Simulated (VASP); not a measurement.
VASP runs on ZnInGaO4 (space group R3m) share one base input (PBE GGA, plane waves, VASP's PBE PAW potentials (set 64)) and change the settings named in each case.

KPOINTS:
```
Automatic mesh
0
Gamma
 6 6 6
```

INCAR:
```
ALGO = Normal
EDIFF = 1E-6
ENCUT = 400
GGA = PE
ISIF = 2
ISMEAR = -1
LASPH = .TRUE.
LCHARG = .FALSE.
LMAXMIX = 4
LREAL = .FALSE.
LWAVE = .FALSE.
NELM = 100
PREC = Accurate
SIGMA = 0.1
SYSTEM = ZnInGaO4
```

File POSCAR:
```
ZnInGaO4
1
    1.6120790000     0.9307350000     8.5031650000
   -1.6120790000     0.9307350000     8.5031650000
    0.0000000000    -1.8614680000     8.5031650000
In Ga Zn O
1 1 1 4
Direct
  0.0000000000   0.0000000000   0.0000000000
  0.7829000000   0.7829000000   0.7829000000
  0.2171000000   0.2171000000   0.2171000000
  0.8718000000   0.8718000000   0.8718000000
  0.1282000000   0.1282000000   0.1282000000
  0.7072000000   0.7072000000   0.7072000000
  0.2928000000   0.2928000000   0.2928000000
```

POTCAR, in this order: In_d Ga_d Zn O (PBE.64 set). Program: vasp_std.

```tsv
change	E(σ→0) (eV/atom)	pressure (GPa)	largest force (eV/Å)	−TS (eV)
base run	-5.2520	17.66	2.364	-0.0068
GGA removed, POTCAR In_d Ga_d Zn O (LDA.64 set)	-6.1561	?	?	-0.0068
GGA = PS	-5.6976	10.00	2.287	-0.0071
GGA = RP	-4.8266	22.85	2.431	-0.0064
GGA = RE	-4.8873	21.43	2.414	-0.0065
GGA removed, LMIXTAU = .TRUE., METAGGA = R2SCAN	-11.3115	11.35	2.523	-0.0043
GGA = 91	-5.3076	17.06	2.373	-0.0066
IVDW = 10	-5.5907	15.02	2.411	-0.0068
GGA = PS, IVDW = 10 (refused)	-	-	-	-
IVDW = 11	-5.4482	14.86	2.376	-0.0068
IVDW = 12	-5.4825	14.16	2.367	-0.0068
GGA = RE, IVDW = 12	-5.3337	14.50	2.427	-0.0065
```

Complete the blanks.

- GGA removed, POTCAR In_d Ga_d Zn O (LDA.64 set), pressure (GPa): 4.44
- GGA removed, POTCAR In_d Ga_d Zn O (LDA.64 set), largest force (eV/Å): 2.200

Energies of different potentials or functionals have different zeros.  Unless said otherwise, spin-orbit coupling is left out, though it shifts the bands of the heavy elements here. At 400 eV the pressure can carry a Pulay error.

Left out are runs that ran out of time, are held back, or changed the cell or the kind of run, fixed moments of cells without a moment, rows past the twelfth, gaps on odd meshes, pressures of charged cells and columns that move by less than the noise.

The structure was generated: ZnInGaO4 was put into an ordered model structure, which need not be its known phase. The cell was not relaxed at this level, forces remain on its atoms, its lattice was scaled by up to 2.5 %.
